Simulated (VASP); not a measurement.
# Th2TeN2 (I4/mmm) in VASP: single point with PBE

Aim: the single point of Th2TeN2 with PBE.

All numbers are computed with VASP 6.6.1; they aren't measurements. Logs are shortened: lines on timing, memory, paths and dates and some standing lists are left out, and cuts for length are marked.

## Step 1: The structure

Symmetry: I4/mmm, No. 139, tetragonal system. Conventional cell: a = 4.200 Å, b = 4.200 Å, c = 13.354 Å, α = 90.00°, β = 90.00°, γ = 90.00°. Around Th (site symmetry 4mm) lie 4 N at 2.43 Å. N (site symmetry -4m2) has 4 Th at 2.43 Å as nearest neighbours. Around Te (site symmetry 4/mmm) lie 8 Th at 3.64 Å and 8 N at 3.94 Å.

The cell was built by a generator and needn't be a form met in nature.

## Step 2: Single point, PBE

The input, INCAR:

```
  ALGO = Fast
  EDIFF = 1E-6
  ENCUT = 520
  GGA = PE
  ISIF = 2
  ISMEAR = 0
  LASPH = T
  LCHARG = F
  LREAL = F
  LWAVE = F
  NBANDS = 28
  NELM = 100
  PREC = Accurate
  SIGMA = 0.05
```

The input, KPOINTS:

```
k-points
0
Gamma
  6 6 6
```

The input, POSCAR:

```
Th2TeN2
1.0
   -2.0999795916      2.0999795916      6.6771195754
    2.0999795916     -2.0999795916      6.6771195754
    2.0999795916      2.0999795916     -6.6771195754
Th N Te
2 2 1
Direct
    0.3420000000      0.3420000000      0.0000000000
    0.6580000000      0.6580000000      0.0000000000
    0.7500000000      0.2500000000      0.5000000000
    0.2500000000      0.7500000000      0.5000000000
    0.0000000000      0.0000000000      0.0000000000
```

Potentials or basis: VASP PAW PBE potentials, release 64 (Th, N, Te).

Run with:

```
$ cat potpaw_PBE.64/Th/POTCAR potpaw_PBE.64/N/POTCAR potpaw_PBE.64/Te/POTCAR > POTCAR
$ mpirun -np 1 vasp_std > vasp.out
```

OUTCAR:

```text
EDIFF = 1E-6
   ENCUT = 520
   GGA = PE
   ISIF = 2
   ISMEAR = 0
   LASPH = T
   LREAL = F
   NELM = 100
   PREC = Accurate

 ion  position               nearest neighbor table
   1  0.342  0.342  0.000-   3 2.43   4 2.43   4 2.43   3 2.43   5 3.64   5 3.64   5 3.64   5 3.64

   2  0.658  0.658  0.000-   4 2.43   3 2.43   3 2.43   4 2.43   5 3.64   5 3.64   5 3.64   5 3.64

   3  0.750  0.250  0.500-   1 2.43   2 2.43   1 2.43   2 2.43
   4  0.250  0.750  0.500-   1 2.43   2 2.43   1 2.43   2 2.43
   5  0.000  0.000  0.000-   2 3.64   2 3.64   2 3.64   1 3.64   1 3.64   1 3.64   2 3.64   1 3.64

  LATTYP: Found a body centered tetragonal cell.
 ALAT       =     4.1999591832
 C/A-ratio  =     3.1796116506

  Lattice vectors:

 A1 = (  -2.0999795916,   2.0999795916,   6.6771195754)
 A2 = (   2.0999795916,  -2.0999795916,   6.6771195754)
 A3 = (   2.0999795916,   2.0999795916,  -6.6771195754)

Analysis of symmetry for initial positions (statically):
=====================================================================
 Subroutine PRICEL returns:
 Original cell was already a primitive cell.

 Routine SETGRP: Setting up the symmetry group for a
 body centered tetragonal supercell.

 Subroutine GETGRP returns: Found 16 space group operations
 (whereof 16 operations were pure point group operations)
 out of a pool of 16 trial point group operations.

The static configuration has the point symmetry D_4h.

Analysis of symmetry for dynamics (positions and initial velocities):
=====================================================================
 Subroutine PRICEL returns:
 Original cell was already a primitive cell.

 Routine SETGRP: Setting up the symmetry group for a
 body centered tetragonal supercell.

 Subroutine GETGRP returns: Found 16 space group operations
 (whereof 16 operations were pure point group operations)
 out of a pool of 16 trial point group operations.

The dynamic configuration has the point symmetry D_4h.

 Subroutine INISYM returns: Found 16 space group operations
 (whereof 16 operations are pure point group operations),
 and found     1 'primitive' translations

----------------------------------------------------------------------------------------

                                     Primitive cell

  volume of cell :     117.7821

  direct lattice vectors                    reciprocal lattice vectors
    -2.099979592  2.099979592  6.677119575     0.000000000  0.238097552  0.074882589
     2.099979592 -2.099979592  6.677119575     0.238097552  0.000000000  0.074882589
     2.099979592  2.099979592 -6.677119575     0.238097552  0.238097552  0.000000000

  length of vectors
     7.307787243  7.307787243  7.307787243     0.249595365  0.249595365  0.336720787

  position of ions in fractional coordinates (direct lattice)
     0.342000000  0.342000000  0.000000000
     0.658000000  0.658000000  0.000000000
     0.750000000  0.250000000  0.500000000
     0.250000000  0.750000000  0.500000000
     0.000000000  0.000000000  0.000000000

  ion indices of the primitive-cell ions
   primitive index   ion index
                 1           1
                 2           2
                 3           3
                 4           4
                 5           5

----------------------------------------------------------------------------------------

 KPOINTS: k-points

Automatic generation of k-mesh.
 Grid dimensions read from file:
 generate k-points for:    6    6    6

 Generating k-lattice:

  Cartesian coordinates                     Fractional coordinates (reciprocal lattice)
     0.000000000  0.039682925  0.012480431     0.166666667  0.000000000 -0.000000000
     0.039682925  0.000000000  0.012480431     0.000000000  0.166666667 -0.000000000
     0.039682925  0.039682925  0.000000000     0.000000000  0.000000000  0.166666667

  Length of vectors
     0.041599228  0.041599228  0.056120131

  Shift w.r.t. Gamma in fractional coordinates (k-lattice)
     0.000000000  0.000000000  0.000000000

 Subroutine IBZKPT returns following result:
 ===========================================

 Found     30 irreducible k-points:

 Following reciprocal coordinates:
            Coordinates               Weight
  0.000000  0.000000  0.000000      1.000000
  0.166667  0.000000 -0.000000      8.000000
  0.333333  0.000000 -0.000000      8.000000
  0.500000 -0.000000  0.000000      4.000000
  0.166667  0.166667  0.000000      8.000000
  0.333333  0.166667  0.000000     16.000000
[... 16 lines left out ...]
 -0.333333 -0.333333  0.166667      8.000000
 -0.166667 -0.333333  0.166667      8.000000
 [... further k-points ...]
   k-points           NKPTS =     30   k-points in BZ     NKDIM =     30   number of bands    NBANDS=     28
   number of dos      NEDOS =    301   number of ions     NIONS =      5
   total plane-waves  NPLWV = 157464
   dimension x,y,z NGX =    54 NGY =   54 NGZ =   54
   dimension x,y,z NGXF=   108 NGYF=  108 NGZF=  108
   ions per type =               2   2   1
   NGX,Y,Z   is equivalent  to a cutoff of  12.28, 12.28, 12.28 a.u.
   NGXF,Y,Z  is equivalent  to a cutoff of  24.57, 24.57, 24.57 a.u.
 SYSTEM =  unknown system
   PREC   = accura    normal or accurate (medium, high low for compatibility)
   ISTART =      0    job   : 0-new  1-cont  2-samecut
   ICHARG =      2    charge: 1-file 2-atom 10-const
   ISPIN  =      1    spin polarized calculation?
   LNONCOLLINEAR =      F non collinear calculations
   LSORBIT =      F    spin-orbit coupling
   LASPH  =      T    aspherical Exc in radial PAW
   ENCUT  =  520.0 eV  38.22 Ry    6.18 a.u.  13.59 13.59 13.59*2*pi/ulx,y,z
   NELM   =    100;   NELMIN=  2; NELMDL= -5     # of ELM steps
   EDIFF  = 0.1E-05   stopping-criterion for ELM
   LREAL  =      F    real-space projection
   EDIFFG = 0.1E-04   stopping-criterion for IOM
   NSW    =      0    number of steps for IOM
   IBRION =     -1    ionic relax: 0-MD 1-quasi-New 2-CG
   NFREE  =      0    steps in history (QN), initial steepest desc. (CG)
   ISIF   =      2    stress and relaxation
   ISYM   =      2    0-nonsym 1-usesym 2-fastsym
   POTIM  = 0.5000    time-step for ionic-motion
   TEBEG  =    0.0;   TEEND  =   0.0 temperature during run
   PSTRESS=    0.0 pullay stress
   NELECT =      40.0000    total number of electrons
   NUPDOWN=      -1.0000    fix difference up-down
   EMIN   =  10.00;   EMAX   =-10.00  energy-range for DOS
   EFERMI =   0.00;   METHOD = LEGACY
   ISMEAR =     0;   SIGMA  =   0.05  broadening in eV -4-tet -1-fermi 0-gaus
   EFERMI_NEDOS =   21; number of points for ismear=-14 and -15
   IALGO  =     68    algorithm
   IMIX   =      4    mixing-type and parameters
     AMIX     =   0.40;   BMIX     =  1.00
     AMIX_MAG =   1.60;   BMIX_MAG =  1.00
  volume/ion in A,a.u.               =      23.56       158.97
  Fermi-wavevector in a.u.,A,eV,Ry     =   1.142181  2.158410 17.749864  1.304578
  Thomas-Fermi vector in A             =   2.278880
   LORBIT       =      0    0 simple, 1 ext, 2 COOP (PROOUT), +10 PAW based schemes
   GGA     = PE    functional components
   LHFCALC =     F    Hartree Fock is set to
   AEXX    =    0.0000 exact exchange contribution
   IVDW    =     0    specifies the selected vdW correction
   LEPSILON=     F    determine dielectric tensor
   LRPA    =     F    only Hartree local field effects (RPA)
 non-spin polarized calculation
 RMM-DIIS sequential band-by-band and
 Gauss-broadening in eV      SIGMA  =   0.05
  energy-cutoff  :      520.00
  volume of cell :      117.78
 maximum number of plane-waves:      3182
   NGX = 27   NGY = 27   NGZ = 27

 number of electron      39.9999999 magnetization

 Free energy of the ion-electron system (eV)
  ---------------------------------------------------
  ext. energy  EPLUGINS =         0.00000000
  ---------------------------------------------------
  free energy    TOTEN  =       -43.40816012 eV

  energy without entropy =      -43.40816012  energy(sigma->0) =      -43.40816012

 E-fermi :   5.9118     XC(G=0): -10.1526

 val. band max:        5.6948799560   @ k =   0.0000   0.0000   0.0000
 cond. band min:       7.0099934424   @ k =   0.0000   0.0000   0.0000
 fundamental gap:      1.3151134864
 Fermi energy:         5.9118353527

 k-point     1 :       0.0000    0.0000    0.0000
  band No.  band energies     occupation
      1     -32.8493      2.00000
      2     -32.7706      2.00000
      3     -11.9275      2.00000
      4     -10.8898      2.00000
      5     -10.8898      2.00000
      6     -10.5850      2.00000
[... 20 lines left out ...]
     27       9.0803      0.00000
     28       9.1320      0.00000

 k-point     2 :       0.1667    0.0000   -0.0000
  band No.  band energies     occupation
      1     -32.8409      2.00000
      2     -32.7726      2.00000
      3     -11.9194      2.00000
      4     -11.1579      2.00000
      5     -10.8561      2.00000
      6     -10.6337      2.00000
[... 20 lines left out ...]
     27       8.9034      0.00000
     28       9.3531      0.00000

 k-point     3 :       0.3333    0.0000   -0.0000
  band No.  band energies     occupation
      1     -32.8202      2.00000
      2     -32.7805      2.00000
      3     -11.9280      2.00000
      4     -11.6026      2.00000
      5     -10.7686      2.00000
      6     -10.7637      2.00000
[... 20 lines left out ...]
     27       8.8523      0.00000
     28       9.1895      0.00000

 k-point     4 :       0.5000   -0.0000    0.0000
  band No.  band energies     occupation
      1     -32.7996      2.00000
      2     -32.7946      2.00000
      3     -11.8855      2.00000
      4     -11.8671      2.00000
      5     -10.7521      2.00000
      6     -10.6685      2.00000
[... 20 lines left out ...]
     27       9.0168      0.00000
     28       9.2556      0.00000

 k-point     5 :       0.1667    0.1667    0.0000
  band No.  band energies     occupation
      1     -32.8326      2.00000
      2     -32.7745      2.00000
      3     -11.9062      2.00000
      4     -11.2495      2.00000
      5     -11.0111      2.00000
      6     -10.6971      2.00000
[... 20 lines left out ...]
     27       9.0493      0.00000
     28       9.1151      0.00000

 k-point     6 :       0.3333    0.1667    0.0000
  band No.  band energies     occupation
      1     -32.8133      2.00000
      2     -32.7809      2.00000
      3     -11.9227      2.00000
      4     -11.6416      2.00000
      5     -10.9734      2.00000
      6     -10.7793      2.00000
[... 463 lines left out ...]
      5     -11.0022      2.00000
      6     -10.7322      2.00000
[... 20 lines left out ...]
     27       9.0507      0.00000
     28       9.1714      0.00000

 k-point    22 :      -0.1667    0.5000    0.1667
  band No.  band energies     occupation
      1     -32.8177      2.00000
      2     -32.7830      2.00000
      3     -11.8913      2.00000
      4     -11.6323      2.00000
      5     -10.7763      2.00000
      6     -10.7318      2.00000
[... 20 lines left out ...]
     27       9.0033      0.00000
     28       9.2460      0.00000

 k-point    23 :      -0.3333   -0.3333    0.1667
  band No.  band energies     occupation
      1     -32.8301      2.00000
      2     -32.7771      2.00000
      3     -11.8600      2.00000
      4     -11.2581      2.00000
      5     -11.0598      2.00000
      6     -10.6660      2.00000
[... 20 lines left out ...]
     27       9.0807      0.00000
     28       9.3101      0.00000

 k-point    24 :      -0.1667   -0.3333    0.1667
  band No.  band energies     occupation
      1     -32.8388      2.00000
      2     -32.7747      2.00000
      3     -11.8745      2.00000
      4     -11.1803      2.00000
      5     -10.8636      2.00000
      6     -10.6636      2.00000
[... 20 lines left out ...]
     27       8.9506      0.00000
     28       9.2383      0.00000

 [... further k-points ...]

------------------------ aborting loop because EDIFF is reached ----------------------------------------

  FORCE on cell =-STRESS in cart. coord.  units (eV):
  Direction    XX          YY          ZZ          XY          YZ          ZX
  --------------------------------------------------------------------------------------
  -------------------------------------------------------------------------------------
  Total       -7.2555830     -7.2555830     -5.9946235      0.0000000      0.0000000      0.0000000
  in kB      -98.6969211    -98.6969211    -81.5442228      0.0000000      0.0000000      0.0000000
  external PRESSURE =     -92.9793550 kB  Pullay stress =       0.0000000 kB

 VOLUME and BASIS-vectors are now :
 -----------------------------------------------------------------------------
  energy-cutoff  :      520.00
  volume of cell :      117.78
      direct lattice vectors                 reciprocal lattice vectors
    -2.099979592  2.099979592  6.677119575     0.000000000  0.238097552  0.074882589
     2.099979592 -2.099979592  6.677119575     0.238097552  0.000000000  0.074882589
     2.099979592  2.099979592 -6.677119575     0.238097552  0.238097552  0.000000000

 POSITION                                       TOTAL-FORCE (eV/Angst)
 -----------------------------------------------------------------------------------
      0.00000      0.00000      4.56715        -0.000000     -0.000000     -2.647950
      0.00000      0.00000      8.78709        -0.000000     -0.000000      2.647950
      0.00000      2.09998      3.33856         0.000000      0.000000      0.000000
      2.09998      0.00000      3.33856         0.000000      0.000000      0.000000
      0.00000      0.00000      0.00000         0.000000      0.000000     -0.000000
 -----------------------------------------------------------------------------------
    total drift:                                0.000000      0.000000     -0.000000

  FREE ENERGIE OF THE ION-ELECTRON SYSTEM (eV)
  ---------------------------------------------------
  free  energy   TOTEN  =       -43.4081601227 eV

  energy  without entropy=      -43.4081601227  energy(sigma->0) =      -43.40816012
```

Run time: 14 min. Hardware: 1 thread of AMD EPYC 7R13 (Zen 3), shared host; peak memory 0.45 GiB.

Results:

| Item | Value |
| --- | --- |
| Free energy | -43.4082 eV |
| Pressure | -9.3 GPa |
| Largest force | 2.648 eV/Å |
| Band gap on the k mesh | 1.32 eV, direct |

Forces on the atoms (eV/Å):
```
Th   0.000  0.000 -2.648
Th   0.000  0.000  2.648
N    0.000  0.000  0.000
N    0.000  0.000  0.000
Te   0.000  0.000  0.000
```

Stress tensor (GPa, compression positive):
```
-9.87  0.00  0.00
 0.00 -9.87  0.00
 0.00  0.00 -8.15
```

Caveat: spin-orbit coupling is left out, which moves the levels of the heavy elements; forces of over 1 eV/Å show positions far from the minimum, so gaps and moduli don't describe the material at rest.
